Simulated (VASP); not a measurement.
OSZICAR of a VASP run on C₃₇Si₃₅:

File OSZICAR:
```
       N       E                     dE             d eps       ncg     rms          rms(c)
DAV:   1    -0.635857589991E+03   -0.63586E+03   -0.11182E+01   360   0.787E+00    0.155E+01
DAV:   2    -0.636013024170E+03   -0.15543E+00   -0.28254E-01   405   0.117E+00    0.112E+01
DAV:   3    -0.636018671360E+03   -0.56472E-02   -0.27751E-02   423   0.380E-01    0.659E+00
DAV:   4    -0.636009418316E+03    0.92530E-02   -0.80107E-03   405   0.195E-01    0.381E+00
DAV:   5    -0.636006418153E+03    0.30002E-02   -0.20431E-03   405   0.104E-01    0.218E+00
DAV:   6    -0.636005494759E+03    0.92339E-03   -0.90287E-04   396   0.677E-02    0.123E+00
DAV:   7    -0.636005239519E+03    0.25524E-03   -0.29066E-04   396   0.345E-02    0.701E-01
DAV:   8    -0.636005157688E+03    0.81832E-04   -0.84839E-05   342   0.176E-02    0.407E-01
DAV:   9    -0.636005138427E+03    0.19260E-04   -0.68940E-05   270   0.135E-02    0.229E-01
DAV:  10    -0.636005137768E+03    0.65932E-06   -0.40607E-05   225   0.753E-03
   1 F= -.63600514E+03 E0= -.63600514E+03  d E =-.745339E-06
```

Which electronic solver shows in the log?

It is blocked Davidson (ALGO = Normal, or the opening steps of other solvers). The INCAR had ALGO = Normal.

Can the final energy be trusted as converged?

The run converged. It stopped with EDIFF = 1E-5, NELM = 50 (HSE06 screened hybrid, plane waves, VASP's PBE PAW potentials (set 64)).  The cell is charged, with a uniform compensating background. The supercell is sampled at Γ alone, which is coarse: total energies, pressure and levels can be off, energies of defects by several tenths of an eV.

The cell is a supercell with a defect, built from SiC (4h): C_Si, charge +2. The cell's shape comes from a PBE relaxation. The run is not spin-polarised, so no state with unpaired spins was tried.
